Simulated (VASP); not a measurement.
Level of theory: PBE GGA, VASP's PBE PAW potentials (set 64) (plane waves; VASP 6.6.1).

VASP ran on this input.

KPOINTS:
```
Automatic mesh
0
Gamma
10 7 1
0 0 0
```

### POSCAR
```
FeAl(110) slab
1.0
  2.8686494509   0.0000000000   0.0000000000
  0.0000000000   4.0568824993   0.0000000000
  0.0000000000   0.0000000000  28.9859430659
Al Fe
7 7
Direct
  0.5000000000   0.0000000000   0.2900590000
  0.5000000000   0.5000000000   0.3600400000
  0.5000000000   0.0000000000   0.4300200000
  0.5000000000   0.5000000000   0.5000000000
  0.5000000000   0.0000000000   0.5699800000
  0.5000000000   0.5000000000   0.6399600000
  0.5000000000   0.0000000000   0.7099410000
  0.0000000000   0.5000000000   0.2900590000
  0.0000000000   0.0000000000   0.3600400000
  0.0000000000   0.5000000000   0.4300200000
  0.0000000000   0.0000000000   0.5000000000
  0.0000000000   0.5000000000   0.5699800000
  0.0000000000   0.0000000000   0.6399600000
  0.0000000000   0.5000000000   0.7099410000
```

### INCAR
```
LCHARG  =  .False.
IBRION  =  2   # conjugate gradients
IDIPOL  =  3
NSW  =  50   # most ionic steps
NELMIN  =  4
LMAXMIX  =  4   # l cut-off of mixed one-centre charges
LWAVE  =  .True.
EDIFFG  =  -0.03
PREC  =  Normal
LASPH  =  .True.   # aspherical one-centre terms
ISIF  =  2
NELM  =  100   # most electronic steps
DIPOL  =  0.5 0.5 0.5
EDIFF  =  1E-5   # SCF stop (eV)
SYSTEM  =  FeAl(110) slab
SIGMA  =  0.1
ISMEAR  =  1
LREAL  =  .False.   # projection in real space or not
LDIPOL  =  .True.
ENCUT  =  400
GGA  =  PE   # PBE
ALGO  =  Normal
```

POTCAR, in this order: Al Fe (PBE.64 set). Program: vasp_std.

Question: Estimate the energy per atom (σ→0), band gap (on the k-mesh).

Answer: 
```
Item                                                         Value
------------------------  ----------------------------------------
energy per atom (σ→0)                               -6.063 eV/atom
band gap (on the k-mesh)  none (metal, semimetal or under 0.01 eV)
```

### OSZICAR
```
...
DAV:   2    -0.849375706016E+02   -0.58580E-01   -0.16785E-01  4192   0.397E+00    0.422E+00
DAV:   3    -0.848804884620E+02    0.57082E-01   -0.14388E-01  4136   0.383E+00    0.853E-01
DAV:   4    -0.848789812518E+02    0.15072E-02   -0.11045E-02  3890   0.110E+00    0.185E-01
DAV:   5    -0.848796761785E+02   -0.69493E-03   -0.37216E-03  3654   0.704E-01    0.397E-01
DAV:   6    -0.848790402710E+02    0.63591E-03   -0.25689E-03  3594   0.648E-01    0.966E-02
DAV:   7    -0.848790112618E+02    0.29009E-04   -0.43168E-04  3410   0.174E-01    0.306E-02
DAV:   8    -0.848790151247E+02   -0.38629E-05   -0.50797E-05  2274   0.565E-02
   9 F= -.84879015E+02 E0= -.84877359E+02  d E =-.377977E-03
```

The cell is a thin slab with vacuum, built from FeAl (CsCl type): (110) face. The run is not spin-polarised, so no magnetic state was tried.
